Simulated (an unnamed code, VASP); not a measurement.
**Cross-check of AlHNF (F-AlN-H chair bilayer, AB) between VASP and the unnamed code**

One calculation is typed for both programs; each brings its own data sets. How far apart do they land? Of the first pair: The structure shown is the start of the unnamed-code relaxation below; VASP solves that cell, so the two are compared at the walk's first step.

Method: plane waves, with VASP 6.6.1 beside it; PBEsol with D3(BJ), in the unnamed code.

### 1. Set-up

The cell holds 8 atoms: 2 H, 2 N, 2 Al and 2 F. Its edges and angles: a = 3.168 Å, b = 3.168 Å, c = 42.560 Å, α = 90.0°, β = 90.0°, γ = 120.0°. Vacuum lies along c. The height across the vacuum is the one that the program set for its solve, not the one typed.

### 2. The unnamed code: relaxation, PBEsol with D3(BJ)

The unnamed code runs on its default PAW (the set named soft_2) files.

The two programs are compared at the cell with which this relaxation starts, whose forces are those of its first step.

The input, input.yaml:

```yaml
crystal:
  lattice:
    - [3.168, 0.0, 0.0]
    - [-1.584, 2.7435684792, 0.0]
    - [0.0, 0.0, 27.38]
  atoms:
    - { symbol: H, position: [0.6666666667, 0.3333333333, 0.3287070855] }
    - { symbol: "N", position: [0.6666666667, 0.3333333333, 0.3659605551] }
    - { symbol: Al, position: [0.3333333333, 0.6666666667, 0.3893352812] }
    - { symbol: F, position: [0.3333333333, 0.6666666667, 0.4543462381] }
    - { symbol: H, position: [0.0, 0.0, 0.5456537619] }
    - { symbol: "N", position: [0.0, 0.0, 0.5829072316] }
    - { symbol: Al, position: [0.6666666667, 0.3333333333, 0.6062819576] }
    - { symbol: F, position: [0.6666666667, 0.3333333333, 0.6712929145] }
  periodic: [true, true, false]
kpoints:
  mp_grid: { grid: [12, 12, 1] }
hamiltonian:
  xc: pbesol
  dispersion: d3bj
scf:
  occupations: { method: fermi_dirac, width: 0.05 }
  convergence: { dr2_threshold: 1.0e-09 }
relax:
  f_tol: 0.004
  max_steps: 90
  cell: {}
output:
  write_potential: true
  write_density: true
  volumetric_format: npy
```

Command:

```bash
dft run input.yaml --threads 2 --pin off --max-ram 3072MiB --backend cpu --events-out ev --progress --plain --runs-dir out
```

Numbers of over 12 decimals in the logs are rounded to 6 here.

Log:

```text
Warning: crystal.periodic: the lattice vector that does not repeat stood 0.000° off the slab's normal, 27.380 Å along it as the deck builds it. The run solves the slab on a vector along the normal, 42.560 Å long, with every atom where it was (on the deck's vector they left 18.00 Å outside them, and the widest stretch free of ions among them is 2.50 Å). A fractional position that the run reports is one of the run's ce [...]
Warning: relax.cell: scf.convergence.dr2_threshold = 1e-9 eV is looser than the 2.13001392008e-10 eV advised for a relaxation that steers and ends on the stress (1e-10 eV for each atom of the cell: 8, times the square of relax.cell.stress_2d_tol = 0.05 N/m over 19.4 Å (the atoms' height at the walk's start and 5 Å past either face), 2.580e-2 GPa, over a crystal's default 0.05). What an SCF threshold leaves in a stress goes as its square root, and in the free energy as the threshold itself, and one threshold admits the most on a small cell: [figures from the program's tests cut] Set scf.convergence.dr2_threshold to 2.13001392008e-10 eV or tighter. [rest of the remark cut]
crystal.periodic: the lattice vector that does not repeat stood 0.000° off the slab's normal, 27.380 Å along it as the deck builds it. The run solves the slab on a vector along the normal, 42.560 Å long, with every atom where it was (on the deck's vector they left 18.00 Å outside them, and the widest stretch free of ions among them is 2.50 Å). A fractional position that the run reports is one of the run's cell, which [...]
Engine: dft, aarch64-unknown-linux-gnu
Pseudopotentials: kind: paw
Pseudopotential: H, paw, valence charge 1, recommended cutoff 420 eV (normal), H.paw
Pseudopotential: N, paw, valence charge 5, recommended cutoff 420 eV (normal), N.paw
Pseudopotential: Al, paw, valence charge 3, recommended cutoff 420 eV (normal), Al.paw
[...]
SCF iter   7: F=—  HF=-3446.008021 eV  |F-HF|=—  |Δ(HF+E_count)|=   1.52e-7  Δρ=6.19e-7  dr2=1.45e-9  ethr=4.57e-11  ⟨swp⟩=3.1  Hψ=856  notcnv=0
SCF iter   8: F=-3446.008021 eV  HF=-3446.008021 eV  |F-HF|=4.50e-9  |Δ(HF+E_count)|=   2.26e-8  Δρ=1.90e-7  dr2=9.08e-11  ethr=3.13e-12  ⟨swp⟩=10.7  Hψ=3088  notcnv=0
SCF 10 converged in 8 iterations: F = -3446.008021 eV  dr2 = 9.08e-11
relax step  10: F+E_penalty+E_count = -3446.00802136 eV  Δ(F+E_penalty+E_count) = -2.113e-4 eV  max|allowed force component| = 1.247e-3 eV/Å  Δτ_max = 0.0003 Å  P = -0.003 N/m  Ω = 359.541 Å³  energy of the carried Pulay correction = +5.885e-4 eV  fix = [c, alpha, beta]  reactions: c -0.000 N/m  (8 SCF iters, accepted)
iter 1 solved again at ethr=5.88e-7 eV; its pass at ethr=3.10e-3 eV (dr2=1.88e-4 eV) is discarded
SCF iter   1: F=—  HF=-3446.007577 eV  |F-HF|=—  |Δ(HF+E_count)|=         —  Δρ=8.59e-6  dr2=6.39e-8  ethr=5.88e-7  ⟨swp⟩=5.0  Hψ=6071  notcnv=0
eigensolver tolerance schedule: the retry pair's looser diagonalisation over-reported the residual by 2945.41 of it (diagonalisation noise at 1.27 of the residual, at the tolerance the schedule requests for it); recorded, not acted on — ethr = c·dr2/N_el stays at c = 1.0e-1
preconditioner: auto → LDOS  [insulator: Δε(μ)=0.263 eV  Ē_g=11.926 eV  σ=0.050 eV  W_gap=0.56  n_scr=24 (ndim 8)  ℏωp=10.7 eV  f_vac=0.740  D(μ)=1.50/eV (n_scr^D=10)  ε∞_Penn≈1.8  β→1.0]
SCF iter   2: F=—  HF=-3446.007453 eV  |F-HF|=—  |Δ(HF+E_count)|=   1.24e-4  Δρ=6.61e-6  dr2=9.65e-8  ethr=2.00e-10  ⟨swp⟩=5.0  Hψ=1516  notcnv=0
SCF iter   3: F=—  HF=-3446.007453 eV  |F-HF|=—  |Δ(HF+E_count)|=  2.69e-10  Δρ=3.13e-6  dr2=1.85e-8  ethr=2.00e-10  ⟨swp⟩=2.1  Hψ=704  notcnv=0
SCF iter   4: F=—  HF=-3446.007453 eV  |F-HF|=—  |Δ(HF+E_count)|=   8.99e-9  Δρ=1.84e-6  dr2=5.71e-9  ethr=5.79e-11  ⟨swp⟩=3.1  Hψ=799  notcnv=0
SCF iter   5: F=—  HF=-3446.007453 eV  |F-HF|=—  |Δ(HF+E_count)|=  2.88e-10  Δρ=4.49e-7  dr2=1.09e-9  ethr=1.78e-11  ⟨swp⟩=2.4  Hψ=772  notcnv=0
SCF iter   6: F=-3446.007453 eV  HF=-3446.007453 eV  |F-HF|=9.46e-11  |Δ(HF+E_count)|=  3.37e-11  Δρ=7.81e-8  dr2=3.84e-11  ethr=3.13e-12  ⟨swp⟩=16.0  Hψ=3714  notcnv=0
SCF 11 converged in 6 iterations: F = -3446.007453 eV  dr2 = 3.84e-11
relax step  11: F+E_penalty+E_count = -3446.00745341 eV  Δ(F+E_penalty+E_count) = +5.679e-4 eV  max|allowed force component| = 1.233e-3 eV/Å  Δτ_max = 0.0000 Å  P = -0.011 N/m  Ω = 359.541 Å³  fix = [c, alpha, beta]  reactions: c -0.000 N/m  stress off target by 1.06e-2 N/m on what of the cell is left free  SCF on the basis re-selected at this cell (its energy is not comparable with the rows above)  (6 SCF iters)
basis re-selected at this cell: Δ(F+E_penalty+E_count) = +5.679e-4 eV, ΔP = -0.008 N/m vs the last step (what re-selecting the basis moved, of the pressure what is left beyond the Pulay correction that the steps carried, after the strain that the cell walked since its last selection, with what the two solves' SCF thresholds leave and, on support functions, any second-order correction that the steps lacked; it is no m [...]
WARN: The output density's exchange-correlation potential varies sharply where the density is thin. Do not read a vacuum level from v_tot or v_xc, or from such a field of the output density. On a cell that repeats whose density bears no net charge and no dipole along the vacuum's axis use v_es (v_loc + v_h of the components); under efield.dipole_correction with no amplitude use v_es + v_field, which holds any externa [...]
SCF converged after 6 iterations
Free energy (F): -3446.007453 eV
Harris-Foulkes:  -3446.007453 eV  (|F-HF|=9.46e-11)
Internal energy: -3445.994486 eV  (E = F + TS)
E sigma→0 (E₀):  -3446.000970 eV
Entropy (-TS):   -0.012968 eV (-1.621 meV/atom)
Fermi energy:    -6.737815 eV
--- Per-component energies (eV) ---
  E_band       = -468.612108
  E_kinetic    = 755.625128
  E_local      = -83085.406301  (includes V_loc(G=0)·N_el)
  E_nonlocal   = 262.468559
  E_hartree    = 41107.843743
  E_xc         = -373.545729
  E_vxc        = -436.866182  (∫ρ·V_xc dr)
  E_paw        = -1544.347119  (= ΣΔE_a)
  E_vpaw       = -180.121850  (= ΣTr[D̂ρ^β])
  E_aug_tail   = 0.001806  (compensation charges beyond the density's cutoff)
  E_ewald      = 39431.744781
  E_disp       = -0.558716  (pairwise vdW)
  E_core_change = 0.179361  (= ΣΔE_core)
  E_smearing   = -0.012968  (= −TS)
  E_closure    = 0.000000  (closes the sum)
  Σ components = -3446.007453   (vs F -3446.007453, Δ=0.00e0)
--- Forces (eV/Å), atoms counted from 1 ---
  atom   1  H      0.00000000    -0.00000000    -0.00001173
  atom   2  N     -0.00000000     0.00000000    -0.00004045
  atom   3  Al     0.00000000    -0.00000000    -0.00005200
  atom   4  F     -0.00000000     0.00000000    -0.00010976
  atom   5  H     -0.00000000    -0.00000000     0.00006671
  atom   6  N     -0.00000000     0.00000000     0.00086862
  atom   7  Al     0.00000000    -0.00000000    -0.00124523
  atom   8  F     -0.00000000     0.00000000     0.00042722
  max |Σ_I F_I| component: 9.66e-5 eV/Å
--- 2D stress c σ (N/m, compression-positive) ---
       -0.010641       0.000000      -0.000000
        0.000000      -0.010641      -0.000000
       -0.000000      -0.000000      -0.000000
  P = ½ c Tr σ = -0.0106 N/m
--- Band table (eV; the first three rows and the last of 19) ---
  k-point 0: bands = ["-31.1404", "-26.6153", "-25.4796", "-21.2944", "-16.3876", "-13.2719", "-11.9365", "-11.5673", "-11.5673", "-11.0352", "-11.0352", "-8.4987", "-7.1018", "-7.1018", "-7.0077", "-6.7509", "-6.7509", "-5.1026", "-4.3335", "-3.5532", "-3.1769", "-2.4382", "-1.0913", "-0.8501"]
  k-point 1: bands = ["-31.1272", "-26.6025", "-25.4210", "-21.2364", "-16.3374", "-13.2691", "-11.9255", "-11.7075", "-11.6092", "-11.3245", "-11.0735", "-8.5144", "-7.3471", "-7.1646", "-6.9422", "-6.8117", "-6.7676", "-4.8971", "-4.1526", "-3.3923", "-3.0312", "-2.2995", "-0.8618", "-0.7301"]
  k-point 2: bands = ["-31.0910", "-26.5673", "-25.2548", "-21.0717", "-16.1965", "-13.3060", "-12.3412", "-11.9255", "-11.7282", "-11.6195", "-11.1673", "-8.6549", "-7.9978", "-7.3288", "-7.2189", "-6.8141", "-6.3437", "-4.3859", "-3.6740", "-3.0656", "-2.6325", "-1.8790", "-0.4702", "-0.3758"]
  k-point 18: bands = ["-30.9154", "-26.3968", "-24.3075", "-20.1333", "-15.1389", "-14.6186", "-14.2659", "-12.8145", "-12.2891", "-12.1641", "-10.8583", "-10.3190", "-9.9912", "-8.2485", "-7.6872", "-7.6020", "-2.5229", "-2.0449", "-1.7605", "-0.8560", "1.0377", "1.2763", "1.5372", "1.6239"]
  the weakly bound empty levels are not read free of the cell's end (no_gap_told)
--- Relaxed structure (9 steps of the walk, 9 accepted, 2 SCFs on fresh bases) ---
  F+E_penalty+E_count = -3446.00745341 eV   max|allowed force component| = 1.233e-3 eV/Å   (the final SCF, on the basis selected at the relaxed cell)
  cell:  # Å, volume = 359.5410 Å³
    - [3.123260, 0.0, 0]
    - [-1.561630, 2.704822, 0]
    - [0, 0, 42.55999999604]
  atoms:
    - { symbol: H, position: [0.666667, 0.333333, 0.222458] }
    - { symbol: N, position: [0.666667, 0.333333, 0.246732] }
    - { symbol: Al, position: [0.333333, 0.666667, 0.261374] }
    - { symbol: F, position: [0.333333, 0.666667, 0.300058] }
    - { symbol: H, position: [-3.962750822432811e-17, -1.85037170760089e-17, 0.341455] }
    - { symbol: N, position: [-3.92303218243156e-17, -1.85037170760089e-17, 0.365651] }
    - { symbol: Al, position: [0.666667, 0.333333, 0.380680] }
    - { symbol: F, position: [0.666667, 0.333333, 0.419187] }
```

Wall time 2.1 min (2 threads of Arm Neoverse V2, shared host).

### 3. VASP: single point, PBEsol with D3(BJ), start cell, pair 1

The same cell, functional, mesh and smearing now go to VASP, with its own data sets.

Lines of VASP's logs that name or quote its potential files are left out.

The input, INCAR:

```
SYSTEM = AlHNF
PREC = Accurate
ENCUT = 520
EDIFF = 1E-06
NELM = 120
ISMEAR = -1
SIGMA = 0.05
LREAL = .FALSE.
ALGO = Normal
GGA = PS
IVDW = 12
NBANDS = 24
LORBIT = 11
LWAVE = .FALSE.
LCHARG = .FALSE.
ISIF = 2
LDIPOL = .TRUE.
IDIPOL = 3
DIPOL = 0.5 0.5 0.317
LVHAR = .TRUE.
LASPH = .TRUE.
GGA_COMPAT = .FALSE.
NELMDL = -8
KPAR = 2
```

The input, POSCAR:

```
AlHNF
1.0
    3.1680000000      0.0000000000      0.0000000000
   -1.5840000000      2.7435680000      0.0000000000
    0.0000000000      0.0000000000     42.5600000000
H N Al F
2 2 2 2
Direct
    0.6666667274      0.3333334548      0.2114661654
    0.0000000607      0.0000001215      0.3510338346
    0.6666667274      0.3333334548      0.2354323308
    0.0000000607      0.0000001215      0.3750000000
    0.3333333941      0.6666667881      0.2504699248
    0.6666667274      0.3333334548      0.3900375940
    0.3333333941      0.6666667881      0.2922932331
    0.6666667274      0.3333334548      0.4318609023
```

The input, KPOINTS:

```
Automatic mesh
0
Gamma
12 12 1
0 0 0
```

Potentials, in the order of the species: H, N, Al and F (PBE family, release 64).

Command:

```bash
mpirun -np 2 vasp_std
```

Log:

```text
[banner, memory and clock lines left out]
running    2 mpi-ranks, on    1 nodes
 distrk:  each k-point on    1 cores,    2 groups
 distr:  one band on    1 cores,    1 groups

 POSCAR found type information on POSCAR H N AlF
 POSCAR found :  4 types and       8 ions
|                                                                             |
|               ----> ADVICE to this user running VASP <----                  |
|                                                                             |
|     You enforced a specific xc type in the INCAR file but a different       |
|     [... a line on the potential file left out ...]
|     I HOPE YOU KNOW WHAT YOU ARE DOING!                                     |
|                                                                             |

 LDA part: xc-table for (Slater+PW92), standard interpolation
 POSCAR, INCAR and KPOINTS ok, starting setup
 FFT: planning ... GRIDC
 FFT: planning ... GRID_SOFT
 FFT: planning ... GRID
 WAVECAR not read
 entering main loop
       N       E                     dE             d eps       ncg     rms          rms(c)
DAV:   1     0.267742930709E+03    0.26774E+03   -0.12047E+04  1032   0.980E+02
DAV:   2    -0.766793300699E+01   -0.27541E+03   -0.25885E+03  1408   0.235E+02
DAV:   3    -0.540131537232E+02   -0.46345E+02   -0.45970E+02  1192   0.108E+02
DAV:   4    -0.551371321189E+02   -0.11240E+01   -0.11222E+01  1144   0.216E+01
DAV:   5    -0.551562069556E+02   -0.19075E-01   -0.19058E-01  1184   0.252E+00
DAV:   6    -0.551567448139E+02   -0.53786E-03   -0.53783E-03  1216   0.463E-01
DAV:   7    -0.551567601193E+02   -0.15305E-04   -0.15304E-04  1200   0.681E-02
DAV:   8    -0.551567607793E+02   -0.66006E-06   -0.66000E-06  1088   0.147E-02    0.137E+01
DAV:   9    -0.485503550247E+02    0.66064E+01   -0.18853E+01  1216   0.272E+01    0.569E+00
DAV:  10    -0.484410115908E+02    0.10934E+00   -0.40583E+00  1176   0.803E+00    0.396E+00
DAV:  11    -0.484573455376E+02   -0.16334E-01   -0.35844E-01  1192   0.431E+00    0.392E+00
DAV:  12    -0.484666004073E+02   -0.92549E-02   -0.16988E+00  1240   0.505E+00    0.204E+00
DAV:  13    -0.484237888349E+02    0.42812E-01   -0.11070E-01  1104   0.192E+00    0.139E+00
DAV:  14    -0.483240804222E+02    0.99708E-01   -0.58580E-02  1216   0.186E+00    0.842E-01
[...]
DAV:  18    -0.482555281677E+02   -0.50653E-02   -0.22853E-03  1296   0.321E-01    0.398E-01
DAV:  19    -0.482511905261E+02    0.43376E-02   -0.16600E-03  1248   0.321E-01    0.571E-02
DAV:  20    -0.482514021178E+02   -0.21159E-03   -0.29214E-04  1136   0.953E-02    0.688E-02
DAV:  21    -0.482513867367E+02    0.15381E-04   -0.69412E-04  1048   0.124E-01    0.416E-02
DAV:  22    -0.482514038064E+02   -0.17070E-04   -0.65575E-05  1072   0.444E-02    0.187E-02
DAV:  23    -0.482514632828E+02   -0.59476E-04   -0.36694E-05  1032   0.307E-02    0.163E-02
DAV:  24    -0.482515504694E+02   -0.87187E-04   -0.26774E-05  1088   0.239E-02    0.264E-02
DAV:  25    -0.482515501823E+02    0.28713E-06   -0.78348E-06   952   0.151E-02
   1 F= -.48740591E+02 E0= -.48732980E+02  d E =-.152211E-01
```

Parts of OUTCAR (step 3):

```text
ion  position               nearest neighbor table
   1  0.667  0.333  0.211-   3 1.02
   2  0.000  0.000  0.351-   4 1.02
   3  0.667  0.333  0.235-   1 1.02   5 1.94   5 1.94   5 1.94
   4  0.000  0.000  0.375-   2 1.02   6 1.94   6 1.94   6 1.94
   5  0.333  0.667  0.250-   7 1.78   3 1.94   3 1.94   3 1.94
   6  0.667  0.333  0.390-   8 1.78   4 1.94   4 1.94   4 1.94
   7  0.333  0.667  0.292-   5 1.78
   8  0.667  0.333  0.432-   6 1.78

  LATTYP: Found a hexagonal cell.
 ALAT       =     3.1680000000
 C/A-ratio  =    13.4343434343

 Subroutine GETGRP returns: Found  6 space group operations
 (whereof  6 operations were pure point group operations)

The static configuration has the point symmetry C_3v.

 Found     19 irreducible k-points:

   k-points           NKPTS =     19   k-points in BZ     NKDIM =     19   number of bands    NBANDS=     24

   dimension x,y,z NGX =    24 NGY =   24 NGZ =  320
   dimension x,y,z NGXF=    48 NGYF=   48 NGZF=  640

   ENCUT  =  520.0 eV  38.22 Ry    6.18 a.u.   5.89  5.89 79.13*2*pi/ulx,y,z

   NELECT =      32.0000    total number of electrons

 k-points in reciprocal lattice and weights: Automatic mesh
   0.00000000  0.00000000  0.00000000       0.007
   0.08333333  0.00000000  0.00000000       0.042
   0.16666667  0.00000000  0.00000000       0.042
   0.25000000 -0.00000000  0.00000000       0.042
   0.33333333 -0.00000000  0.00000000       0.042
   0.41666667 -0.00000000  0.00000000       0.042
   0.50000000 -0.00000000  0.00000000       0.021
   0.08333333  0.08333333  0.00000000       0.042
   0.16666667  0.08333333  0.00000000       0.083
[...]
0.33333333  0.25000000  0.00000000       0.083
   0.33333333  0.33333333  0.00000000       0.014

 dipolmoment           0.000000      0.000000      0.432959 electrons x Angstroem

 average (electrostatic) potential at core
       1 -45.4670       2 -41.7459       3 -74.8970       4 -71.2210       5 -85.7132
       6 -82.0461       7 -83.8036       8 -80.2285

 E-fermi :  -4.4462

 k-point     1 :       0.0000    0.0000    0.0000
  band No.  band energies     occupation
    ...
     13      -5.1699      2.00000
     14      -5.1699      2.00000
     15      -4.7575      1.99606
     16      -4.4879      1.39402
     17      -4.4879      1.39398
     18      -2.9437      0.00000
     19      -2.2439      0.00000
     20      -1.9144      0.00000
     21      -1.1821      0.00000
     22      -1.1227      0.00000
    ...

 k-point     2 :       0.0833    0.0000    0.0000
  band No.  band energies     occupation
    ...
     13      -5.4876      2.00000
     14      -5.2377      2.00000
     15      -4.5843      1.88112
     16      -4.5477      1.76771
     17      -4.4971      1.46927
     18      -2.7335      0.00000
     19      -2.0950      0.00000
     20      -1.7590      0.00000
     21      -1.0766      0.00000
     22      -0.9423      0.00000
    ...

 k-point     3 :       0.1667    0.0000    0.0000
  band No.  band energies     occupation
    ...
     12      -6.5770      2.00000
     13      -5.9631      2.00000
     14      -5.4120      2.00000
     15      -4.8127      1.99869
     16      -4.5268      1.66756
     17      -4.0602      0.00089
     18      -2.2134      0.00000
     19      -1.6672      0.00000
     20      -1.3588      0.00000
     21      -0.8274      0.00000
    ...

 Edisp (eV)   -0.48904

  Total      -2.37615    -2.37615    -9.96887    -0.00000     0.00000     0.00000
  in kB     -10.29159   -10.29159   -43.17714    -0.00000     0.00000     0.00000
  external pressure =      -21.25 kB  Pullay stress =        0.00 kB

  energy-cutoff  :      520.00
  volume of cell :      369.92
      direct lattice vectors                 reciprocal lattice vectors
     3.168000000  0.000000000  0.000000000     0.315656566  0.182244435  0.000000000
    -1.584000000  2.743568000  0.000000000     0.000000000  0.364488870  0.000000000
     0.000000000  0.000000000 42.560000000     0.000000000  0.000000000  0.023496241

 POSITION                                       TOTAL-FORCE (eV/Angst)
 -----------------------------------------------------------------------------------
      1.58400      0.91452      9.00000         0.000000     -0.000000     -0.544688
     -0.00000      0.00000     14.94000         0.000000     -0.000000     -0.534500
      1.58400      0.91452     10.02000         0.000000      0.000000      1.001616
     -0.00000      0.00000     15.96000         0.000000      0.000000      0.903575
      0.00000      1.82905     10.66000         0.000000     -0.000000      2.373423
      1.58400      0.91452     16.60000         0.000000     -0.000000      2.233285
      0.00000      1.82905     12.44000        -0.000000     -0.000000     -2.711651
      1.58400      0.91452     18.38000         0.000000     -0.000000     -2.721061
 -----------------------------------------------------------------------------------
    total drift:                               -0.000000     -0.001786     -0.003405

  FREE ENERGIE OF THE ION-ELECTRON SYSTEM (eV)
  ---------------------------------------------------
  free  energy   TOTEN  =       -48.7405907218 eV

  energy  without entropy=      -48.7253696514  energy(sigma->0) =      -48.73298019

 vacuum level on the upper side and lower side of the slab         6.769        -2.255

 total charge
# of ion       s       p       d       tot
------------------------------------------
    1        0.627   0.086   0.000   0.714
    2        0.626   0.086   0.000   0.711
    3        1.220   2.653   0.000   3.873
    4        1.213   2.659   0.000   3.872
    5        0.352   0.396   0.000   0.748
    6        0.351   0.397   0.000   0.749
    7        1.738   4.322   0.000   6.060
    8        1.743   4.284   0.000   6.027
--------------------------------------------------
tot          7.871  14.883   0.000  22.754

[... 3 further parts left out ...]
```

The PAW data sets were made with PBE, which is usual practice but a small mismatch for other functionals.

(Part 1 of 2 ends here.)

[Lines on the potential files, build, host, timing and source positions are cut from VASP's logs without a mark.]

[Logs are printed without paths, hosts, clocks, repeated set-up lines and the standing remarks that a program may print on its own settings, such as how far it seeks lower states.]

[Hosts, paths, dates, database ids (printed as entryN), source tags and the programs' standing remarks are cut or masked in the printed files.]

[VASP runs that did not converge can be left out without a line of their own.]
